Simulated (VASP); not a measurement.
# HoSe (Fm-3m) in VASP: a series of runs

Runs on HoSe. Level: PBE+U. Tasks: single point.

Program: VASP 6.6.1. These are calculated values, not measurements. Logs are shortened: lines on timing, memory, paths and dates and some standing lists are left out, and cuts for length are marked.

### 1 The structure

The structure is cubic, space group Fm-3m (No. 225). The conventional cell has a = 5.680 Å, b = 5.680 Å, c = 5.680 Å, α = 90.00°, β = 90.00°, γ = 90.00°. Ho (site symmetry m-3m) is surrounded by 6 Se at 2.84 Å. Se (site symmetry m-3m) is surrounded by 6 Ho at 2.84 Å.

The cell comes from a database or a generator and needn't be the stable form of this composition.

### 2 Single point, PBE+U, collinear spin, twin_end start

File INCAR:

```
SYSTEM = HoSe
ALGO = Normal
EDIFF = 1E-7
ENCUT = 520
GGA = PE
ISIF = 2
ISMEAR = 0
ISPIN = 2
LASPH = .True.
LCHARG = .False.
LDAU = .True.
LDAUJ = 0.9 0
LDAUL = 3 -1
LDAUPRINT = 1
LDAUTYPE = 1
LDAUU = 3 0
LMAXMIX = 6
LORBIT = 11
LREAL = .False.
LWAVE = .False.
MAGMOM = 3.68 -0.02
NBANDS = 24
NELM = 150
PREC = Accurate
SIGMA = 0.05
```

File KPOINTS:

```
k-points
0
Gamma
  6 6 6
  0 0 0
```

File POSCAR:

```
HoSe
1.0
    0.0000000000      2.8399998300      2.8399998300
    2.8399998300      0.0000000000      2.8399998300
    2.8399998300      2.8399998300      0.0000000000
Ho Se
1 1
Direct
    0.5000000000      0.5000000000      0.5000000000
    0.0000000000      0.0000000000      0.0000000000
```

Potentials or basis: VASP PAW PBE potentials, release 64 (Ho, Se).

Started as:

```console
> cat potpaw_PBE.64/Ho/POTCAR potpaw_PBE.64/Se/POTCAR > POTCAR
> mpirun -np 1 vasp_std > vasp.out
```

OUTCAR:

```text
SYSTEM = HoSe
   EDIFF = 1E-7
   ENCUT = 520
   GGA = PE
   ISIF = 2
   ISMEAR = 0
   ISPIN = 2
   LASPH = .True.
   LORBIT = 11
   LREAL = .False.
   NELM = 150
   PREC = Accurate

 ion  position               nearest neighbor table
   1  0.500  0.500  0.500-   2 2.84   2 2.84   2 2.84   2 2.84   2 2.84   2 2.84
   2  0.000  0.000  0.000-   1 2.84   1 2.84   1 2.84   1 2.84   1 2.84   1 2.84

  LATTYP: Found a face centered cubic cell.
 ALAT       =     5.6799996600

  Lattice vectors:

 A1 = (   0.0000000000,   2.8399998300,   2.8399998300)
 A2 = (   2.8399998300,   0.0000000000,   2.8399998300)
 A3 = (   2.8399998300,   2.8399998300,   0.0000000000)

Analysis of symmetry for initial positions (statically):
=====================================================================
 Subroutine PRICEL returns:
 Original cell was already a primitive cell.

 Routine SETGRP: Setting up the symmetry group for a
 face centered cubic supercell.

 Subroutine GETGRP returns: Found 48 space group operations
 (whereof 48 operations were pure point group operations)
 out of a pool of 48 trial point group operations.

The static configuration has the point symmetry O_h .

Analysis of symmetry for dynamics (positions and initial velocities):
=====================================================================
 Subroutine PRICEL returns:
 Original cell was already a primitive cell.

 Routine SETGRP: Setting up the symmetry group for a
 face centered cubic supercell.

 Subroutine GETGRP returns: Found 48 space group operations
 (whereof 48 operations were pure point group operations)
 out of a pool of 48 trial point group operations.

The dynamic configuration has the point symmetry O_h .

Analysis of structural, dynamic, and magnetic symmetry:
=====================================================================
 Subroutine PRICEL returns:
 Original cell was already a primitive cell.

 Routine SETGRP: Setting up the symmetry group for a
 face centered cubic supercell.

 Subroutine GETGRP returns: Found 48 space group operations
 (whereof 48 operations were pure point group operations)
 out of a pool of 48 trial point group operations.

The overall configuration has the point symmetry O_h .

 Subroutine INISYM returns: Found 48 space group operations
 (whereof 48 operations are pure point group operations),
 and found     1 'primitive' translations

----------------------------------------------------------------------------------------

                                     Primitive cell

  volume of cell :      45.8126

  direct lattice vectors                    reciprocal lattice vectors
     0.000000000  2.839999830  2.839999830    -0.176056349  0.176056349  0.176056349
     2.839999830  0.000000000  2.839999830     0.176056349 -0.176056349  0.176056349
     2.839999830  2.839999830  0.000000000     0.176056349  0.176056349 -0.176056349

  length of vectors
     4.016366277  4.016366277  4.016366277     0.304938541  0.304938541  0.304938541

  position of ions in fractional coordinates (direct lattice)
     0.500000000  0.500000000  0.500000000
     0.000000000  0.000000000  0.000000000

  ion indices of the primitive-cell ions
   primitive index   ion index
                 1           1
                 2           2

----------------------------------------------------------------------------------------

 KPOINTS: k-points

Automatic generation of k-mesh.
 Grid dimensions read from file:
 generate k-points for:    6    6    6

[... 62 lines left out ...]
   POTIM  = 0.5000    time-step for ionic-motion
   TEBEG  =    0.0;   TEEND  =   0.0 temperature during run
   PSTRESS=    0.0 pullay stress
   NELECT =      27.0000    total number of electrons
   NUPDOWN=      -1.0000    fix difference up-down
   EMIN   =  10.00;   EMAX   =-10.00  energy-range for DOS
   EFERMI =   0.00;   METHOD = LEGACY
   ISMEAR =     0;   SIGMA  =   0.05  broadening in eV -4-tet -1-fermi 0-gaus
   EFERMI_NEDOS =   21; number of points for ismear=-14 and -15
   IALGO  =     38    algorithm
   IMIX   =      4    mixing-type and parameters
     AMIX     =   0.40;   BMIX     =  1.00
     AMIX_MAG =   1.60;   BMIX_MAG =  1.00
  volume/ion in A,a.u.               =      22.91       154.58
  Fermi-wavevector in a.u.,A,eV,Ry     =   1.372570  2.593781 25.632667  1.883948
  Thomas-Fermi vector in A             =   2.498165
   LORBIT       =     11    0 simple, 1 ext, 2 COOP (PROOUT), +10 PAW based schemes
 LDA+U is selected, type is set to LDAUTYPE =  1
   angular momentum for each species LDAUL =     3   -1
   U (eV)           for each species LDAUU =   3.0  0.0
   J (eV)           for each species LDAUJ =   0.9  0.0
   GGA     = PE    functional components
   LHFCALC =     F    Hartree Fock is set to
   AEXX    =    0.0000 exact exchange contribution
   IVDW    =     0    specifies the selected vdW correction
   LEPSILON=     F    determine dielectric tensor
   LRPA    =     F    only Hartree local field effects (RPA)
 spin polarized calculation
 Gauss-broadening in eV      SIGMA  =   0.05
  energy-cutoff  :      520.00
  volume of cell :       45.81
 maximum number of plane-waves:      1258
 NGX is ok and might be reduce to    30
   NGX = 15   NGY = 15   NGZ = 15

atom =   1  type =  1  l = 3

 onsite density matrix

spin component  1

  0.9912 -0.0000  0.0015 -0.0000 -0.0000  0.0000 -0.0000
 -0.0000  0.9914  0.0000  0.0000 -0.0000 -0.0000 -0.0000
  0.0015  0.0000  0.9904 -0.0000  0.0000 -0.0000 -0.0000
 -0.0000  0.0000 -0.0000  0.9924  0.0000 -0.0000  0.0000
 -0.0000 -0.0000  0.0000  0.0000  0.9904  0.0000 -0.0015
  0.0000 -0.0000 -0.0000 -0.0000  0.0000  0.9892  0.0000
 -0.0000 -0.0000 -0.0000  0.0000 -0.0015  0.0000  0.9912

spin component  2

  0.4354  0.0000 -0.4268  0.0000 -0.0000  0.0000  0.0000
  0.0000  0.0049 -0.0000 -0.0000  0.0000  0.0000  0.0000
 -0.4268 -0.0000  0.6558  0.0000  0.0000  0.0000  0.0000
  0.0000 -0.0000  0.0000  0.1048 -0.0000  0.0000 -0.0000
 -0.0000  0.0000  0.0000 -0.0000  0.6558 -0.0000  0.4268
  0.0000  0.0000  0.0000  0.0000 -0.0000  0.9864  0.0000
  0.0000  0.0000  0.0000 -0.0000  0.4268  0.0000  0.4354

 occupancies and eigenvectors

  o =  0.0049  v =  0.0000  0.0000  0.0000  0.0000  0.0000  0.0000  0.0000  0.0000 -1.0000  0.0000  0.0000 -0.0000 -0.0000  0.0000      0.0000  0.0000  0.0000  0.0000  0.0000  0.0000  0.0000  0.0000  0.0000  0.0000  0.0000  0.0000  0.0000  0.0000
  o =  0.1048  v =  0.0000  0.0000  0.0000  0.0000  0.0000  0.0000  0.0000 -0.7906 -0.0000 -0.6124  0.0009 -0.0004 -0.0000  0.0005      0.0000  0.0000  0.0000  0.0000  0.0000  0.0000  0.0000  0.0000  0.0000  0.0000  0.0000  0.0000  0.0000  0.0000
  o =  0.1048  v =  0.0000  0.0000  0.0000  0.0000  0.0000  0.0000  0.0000 -0.0005 -0.0000 -0.0004 -0.0370  0.6120  0.0000 -0.7900      0.0000  0.0000  0.0000  0.0000  0.0000  0.0000  0.0000  0.0000  0.0000  0.0000  0.0000  0.0000  0.0000  0.0000
  o =  0.1048  v =  0.0000  0.0000  0.0000  0.0000  0.0000  0.0000  0.0000 -0.0007 -0.0000 -0.0006 -0.9993 -0.0226  0.0000  0.0292      0.0000  0.0000  0.0000  0.0000  0.0000  0.0000  0.0000  0.0000  0.0000  0.0000  0.0000  0.0000  0.0000  0.0000
  o =  0.9864  v =  0.0000  0.0000  0.0000  0.0000  0.0000  0.0000  0.0000  0.0000 -0.0000  0.0000 -0.0000  0.0608  0.9970  0.0471      0.0000  0.0000  0.0000  0.0000  0.0000  0.0000  0.0000  0.0000  0.0000  0.0000  0.0000  0.0000  0.0000  0.0000
  o =  0.9864  v =  0.0000  0.0000  0.0000  0.0000  0.0000  0.0000  0.0000 -0.0000 -0.0000 -0.0000 -0.0000  0.7882 -0.0769  0.6106      0.0000  0.0000  0.0000  0.0000  0.0000  0.0000  0.0000  0.0000  0.0000  0.0000  0.0000  0.0000  0.0000  0.0000
  o =  0.9864  v =  0.0000  0.0000  0.0000  0.0000  0.0000  0.0000  0.0000  0.6124 -0.0000 -0.7906 -0.0000 -0.0000 -0.0000 -0.0000      0.0000  0.0000  0.0000  0.0000  0.0000  0.0000  0.0000  0.0000  0.0000  0.0000  0.0000  0.0000  0.0000  0.0000
  o =  0.9892  v =  0.0011 -0.0000 -0.0015 -0.0000  0.3132 -0.9182  0.2426  0.0000  0.0000  0.0000  0.0000  0.0000  0.0000  0.0000      0.0000  0.0000  0.0000  0.0000  0.0000  0.0000  0.0000  0.0000  0.0000  0.0000  0.0000  0.0000  0.0000  0.0000
  o =  0.9892  v = -0.0015  0.0000  0.0020 -0.0000 -0.7259 -0.3961 -0.5623  0.0000  0.0000  0.0000  0.0000  0.0000  0.0000  0.0000      0.0000  0.0000  0.0000  0.0000  0.0000  0.0000  0.0000  0.0000  0.0000  0.0000  0.0000  0.0000  0.0000  0.0000
  o =  0.9892  v = -0.6124  0.0000  0.7906  0.0000  0.0024 -0.0007  0.0018  0.0000  0.0000  0.0000  0.0000  0.0000  0.0000  0.0000      0.0000  0.0000  0.0000  0.0000  0.0000  0.0000  0.0000  0.0000  0.0000  0.0000  0.0000  0.0000  0.0000  0.0000
  o =  0.9914  v =  0.0000  1.0000 -0.0000 -0.0000  0.0000 -0.0000 -0.0000  0.0000  0.0000  0.0000  0.0000  0.0000  0.0000  0.0000      0.0000  0.0000  0.0000  0.0000  0.0000  0.0000  0.0000  0.0000  0.0000  0.0000  0.0000  0.0000  0.0000  0.0000
  o =  0.9924  v =  0.0000  0.0000  0.0000  0.0250 -0.6122  0.0000  0.7903  0.0000  0.0000  0.0000  0.0000  0.0000  0.0000  0.0000      0.0000  0.0000  0.0000  0.0000  0.0000  0.0000  0.0000  0.0000  0.0000  0.0000  0.0000  0.0000  0.0000  0.0000
  o =  0.9924  v =  0.7906 -0.0000  0.6124 -0.0000  0.0000 -0.0000 -0.0000  0.0000  0.0000  0.0000  0.0000  0.0000  0.0000  0.0000      0.0000  0.0000  0.0000  0.0000  0.0000  0.0000  0.0000  0.0000  0.0000  0.0000  0.0000  0.0000  0.0000  0.0000
  o =  0.9924  v = -0.0000 -0.0000  0.0000 -0.9997 -0.0153  0.0000  0.0198  0.0000  0.0000  0.0000  0.0000  0.0000  0.0000  0.0000      0.0000  0.0000  0.0000  0.0000  0.0000  0.0000  0.0000  0.0000  0.0000  0.0000  0.0000  0.0000  0.0000  0.0000

 number of electron      27.0000011 magnetization       3.6756019

 Free energy of the ion-electron system (eV)
  ---------------------------------------------------
  ext. energy  EPLUGINS =         0.00000000
  ---------------------------------------------------
  free energy    TOTEN  =       -14.19306865 eV

  energy without entropy =      -14.18711542  energy(sigma->0) =      -14.19009203

 E-fermi :   5.5152     XC(G=0): -10.7064

 val. band max:        5.5036050748   @ k =   0.5000   0.1667   0.0000
 cond. band min:       5.5205885752   @ k =   0.5000   0.0000   0.0000
 fundamental gap:      0.0169835004
 Fermi energy:         5.5151825946

 spin component 1

 k-point     1 :       0.0000    0.0000    0.0000
  band No.  band energies     occupation
      1     -43.9107      1.00000
      2     -18.7635      1.00000
      3     -18.7635      1.00000
      4     -18.7635      1.00000
      5      -9.6254      1.00000
      6      -0.5905      1.00000
[... 421 lines left out ...]
     23      15.1807      0.00000
     24      15.7262      0.00000
 Fermi energy:         5.5151825946

 spin component 2

 k-point     1 :       0.0000    0.0000    0.0000
  band No.  band energies     occupation
      1     -42.2589      1.00000
      2     -17.6011      1.00000
      3     -17.6011      1.00000
      4     -17.6011      1.00000
      5      -9.6152      1.00000
      6       1.8634      1.00000
[... 421 lines left out ...]
     23      15.5081      0.00000
     24      16.0071      0.00000

------------------------ aborting loop because EDIFF is reached ----------------------------------------

  FORCE on cell =-STRESS in cart. coord.  units (eV):
  Direction    XX          YY          ZZ          XY          YZ          ZX
  --------------------------------------------------------------------------------------
  -------------------------------------------------------------------------------------
  Total        1.4129939      1.4129939      1.4129939      0.0000000      0.0000000      0.0000000
  in kB       49.4158099     49.4158099     49.4158099      0.0000000      0.0000000      0.0000000
  external PRESSURE =      49.4158099 kB  Pullay stress =       0.0000000 kB

 VOLUME and BASIS-vectors are now :
 -----------------------------------------------------------------------------
  energy-cutoff  :      520.00
  volume of cell :       45.81
      direct lattice vectors                 reciprocal lattice vectors
     0.000000000  2.839999830  2.839999830    -0.176056349  0.176056349  0.176056349
     2.839999830  0.000000000  2.839999830     0.176056349 -0.176056349  0.176056349
     2.839999830  2.839999830  0.000000000     0.176056349  0.176056349 -0.176056349

 POSITION                                       TOTAL-FORCE (eV/Angst)
 -----------------------------------------------------------------------------------
      2.84000      2.84000      2.84000        -0.000000     -0.000000      0.000000
      0.00000      0.00000      0.00000         0.000000      0.000000      0.000000
 -----------------------------------------------------------------------------------
    total drift:                                0.000000     -0.000000      0.000000

  FREE ENERGIE OF THE ION-ELECTRON SYSTEM (eV)
  ---------------------------------------------------
  free  energy   TOTEN  =       -14.1930686494 eV

  energy  without entropy=      -14.1871154160  energy(sigma->0) =      -14.19009203

 total charge

# of ion       s       p       d       f       tot
--------------------------------------------------
    1        2.050   5.745   0.529  10.207  18.530
    2        1.430   2.507   0.043   0.000   3.980
--------------------------------------------------
tot          3.479   8.252   0.572  10.207  22.510

 magnetization (x)

# of ion       s       p       d       f       tot
--------------------------------------------------
    1        0.001  -0.030   0.020   3.656   3.647
    2       -0.001  -0.010  -0.001   0.000  -0.013
--------------------------------------------------
tot          0.000  -0.040   0.018   3.656   3.634
```

It took 75 s on 1 thread of Intel Xeon Platinum 8375C at 2.90GHz (Ice Lake), shared host; peak memory 0.21 GiB.

What came out:

| Property | Result |
| --- | --- |
| Free energy | -14.1931 eV |
| Pressure | 4.9 GPa |
| Band gap on the k mesh | none (metal or under the smearing width) |
| Net moment | 3.68 μB per cell |
| Site moments | Ho +3.65; Se -0.01 μB |
| Valence electrons inside the program's atomic spheres | Ho 18.53; Se 3.98 |

Eigenvalues of the final occupation matrices:
```tsv
site	spin	trace	eigenvalues
site 1 f	1	6.94	0.99 0.99 0.99 0.99 0.99 0.99 0.99
site 1 f	2	3.28	0.00 0.10 0.10 0.10 0.99 0.99 0.99
```

Caveat: the magnetic or orbital state may not be the lowest; spin-orbit coupling is left out, which moves the levels of the heavy elements. The state reached can hang on the start; a lower one may exist.

### 3 Single point, PBE+U, collinear spin, twin_end start

File INCAR:

```
SYSTEM = HoSe
PREC     = Accurate       ! precision mode
ENCUT    = 520            ! plane-wave cutoff, eV
EDIFF    = 1E-7           ! SCF threshold, eV
ISMEAR   = 0              ! smearing method
SIGMA    = 0.05           ! smearing width, eV
LREAL    = .FALSE.        ! projectors in reciprocal space
LASPH    = .TRUE.         ! aspherical terms in the spheres
NELM     = 150            ! most SCF steps
ALGO     = Normal         ! electronic algorithm
ISIF     = 2              ! what is computed and relaxed
LWAVE    = .FALSE.        ! write WAVECAR
LCHARG   = .FALSE.        ! write CHGCAR
ISPIN    = 2              ! spin polarisation
MAGMOM   = 4.04 -0.02     ! initial moments
LORBIT   = 11             ! projections on sites
LMAXMIX  = 6              ! l up to which the mixer works
LDAU     = .TRUE.         ! DFT+U
LDAUTYPE = 1            
LDAUL    = 3 -1           ! shell
LDAUU    = 3 0            ! U, eV
LDAUJ    = 0.9 0        
LDAUPRINT= 1            
GGA      = PE             ! functional
NBANDS   = 24             ! bands
```

File KPOINTS:

```
regular mesh
0
G
  6 6 6
  0 0 0
```

POSCAR is that of step 2.

Potentials or basis: VASP PAW PBE potentials, release 64 (Ho, Se).

Started as:

```console
> cat potpaw_PBE.64/Ho/POTCAR potpaw_PBE.64/Se/POTCAR > POTCAR
> mpirun -np 1 vasp_std > vasp.out
```

Run time: 79 s. Hardware: 1 thread of Intel Xeon Platinum 8375C at 2.90GHz (Ice Lake), shared host; peak memory 0.21 GiB.

The run converged. Its results:

```yaml
Free_energy: -14.1931 eV
Pressure: 4.9 GPa
Band_gap_on_the_k_mesh: none (metal or under the smearing width)
Net_moment: 3.68 μB per cell
Site_moments: Ho +3.65; Se -0.01 μB
Valence_electrons_inside_the_program's_atomic_spheres: Ho 18.53; Se 3.98
```

Levels at points of the mesh, in eV from the Fermi level:
Spin up:
```tsv
k point	band 12	band 13	band 14	band 15	band 16	band 17	band 18	band 19
(0.00, 0.00, 0.00)	-4.38	-2.55	-2.55	-2.55	0.25	0.25	0.25	0.90
(0.50, 0.00, 0.00)	-4.72	-4.43	-4.43	-4.37	2.20	3.09	3.15	3.15
(0.50, 0.50, 0.00)	-4.57	-4.43	-3.35	-3.35	-1.87	2.38	2.40	4.24
```
Spin down:
```
           k point  band 10  band 11  band 12  band 13  band 14  band 15
(0.00, 0.00, 0.00)    -2.99    -2.99     0.46     0.46     0.46     0.57
(0.50, 0.00, 0.00)    -3.72    -3.65     0.01     0.17     0.17     1.57
(0.50, 0.50, 0.00)    -3.18    -3.18    -1.75     0.14     0.29     0.29
```

Eigenvalues of the final occupation matrices:
```
    site  spin  trace                         eigenvalues
site 1 f     1   6.94  0.99 0.99 0.99 0.99 0.99 0.99 0.99
site 1 f     2   3.28  0.00 0.10 0.10 0.10 0.99 0.99 0.99
```

Caveat: the magnetic or orbital state may not be the lowest; spin-orbit coupling is left out, which moves the levels of the heavy elements. The state reached can hang on the start; a lower one may exist.
